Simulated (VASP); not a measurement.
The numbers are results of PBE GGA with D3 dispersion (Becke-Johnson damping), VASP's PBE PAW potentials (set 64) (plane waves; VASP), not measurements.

Input for VASP

File POSCAR:
```
Na atom
12.0
  1.0000000000   0.0000000000   0.0000000000
  0.0000000000   1.0416666667   0.0000000000
  0.0000000000   0.0000000000   1.0833333333
Na
1
Cart
  0.0000000000   0.0000000000   0.0000000000
```

KPOINTS:
```
Automatic
0
G
1 1 1
0 0 0
```

### INCAR
```
PREC  =  Normal
GGA  =  PE
ALGO  =  All
ISPIN  =  2
IVDW  =  12   # D3, Becke-Johnson
EDIFF  =  1E-6   # SCF stop (eV)
LASPH  =  T   # aspherical one-centre terms
ISMEAR  =  0   # Gaussian
LREAL  =  F   # projection in real space or not
NUPDOWN  =  1
LCHARG  =  F
ISYM  =  0
ENCUT  =  520   # plane-wave cut-off (eV)
SYSTEM  =  Na atom
NELM  =  200
LORBIT  =  10
MAGMOM  =  1
SIGMA  =  0.01
LWAVE  =  F
```

POTCAR, in this order: Na_pv (PBE.64 set). Program: vasp_gam. Read from the step before: WAVECAR.

What VASP printed:

### OSZICAR
```
       N       E                     dE             d eps       ncg     rms           ort
SDA:   1    -0.232156927759E+00   -0.23216E+00    0.00000E+00     8   0.742E-09   0.000E+00
SDA:   2    -0.232156950726E+00   -0.22968E-07   -0.22974E-07     8   0.197E-06  -0.106E-07
   1 F= -.23334941E+00 E0= -.23334941E+00  d E =-.189382E-34  mag=     1.0000
```

OUTCAR:
```
------------------------ aborting loop because EDIFF is reached ----------------------------------------
 Edisp (eV)   -0.00119
  FORCE on cell =-STRESS in cart. coord.  units (eV):
  Direction    XX          YY          ZZ          XY          YZ          ZX
  --------------------------------------------------------------------------------------
  Total      -0.02589    -0.01402    -0.00965    -0.00000    -0.00000    -0.00000
  in kB      -0.02127    -0.01152    -0.00793    -0.00000    -0.00000    -0.00000
  external pressure =       -0.01 kB  Pullay stress =        0.00 kB
  volume of cell :     1950.00
      direct lattice vectors                 reciprocal lattice vectors
    12.000000000  0.000000000  0.000000000     0.083333333  0.000000000  0.000000000
     0.000000000 12.500000000  0.000000000     0.000000000  0.080000000  0.000000000
     0.000000000  0.000000000 13.000000000     0.000000000  0.000000000  0.076923077
 POSITION                                       TOTAL-FORCE (eV/Angst)
 -----------------------------------------------------------------------------------
      0.00000      0.00000      0.00000         0.000000      0.000000     -0.000000
 -----------------------------------------------------------------------------------
    total drift:                                0.000000      0.000000     -0.000000
  FREE ENERGIE OF THE ION-ELECTRON SYSTEM (eV)
  ---------------------------------------------------
  free  energy   TOTEN  =        -0.2333494147 eV

  energy  without entropy=       -0.2333494147  energy(sigma->0) =       -0.23334941

 total charge

# of ion       s       p       d       tot
------------------------------------------
    1        0.113   5.940   0.000   6.053

 magnetization (x)

# of ion       s       p       d       tot
------------------------------------------
    1        0.113  -0.001   0.000   0.113
```
(Selected blocks of OUTCAR.)

The atom is in its ground configuration, a doublet with one 3s electron outside a filled 2p shell.

The cell is a free atom in a box. Its small dispersion energy comes only from the atom's periodic images; a truly isolated atom has none.
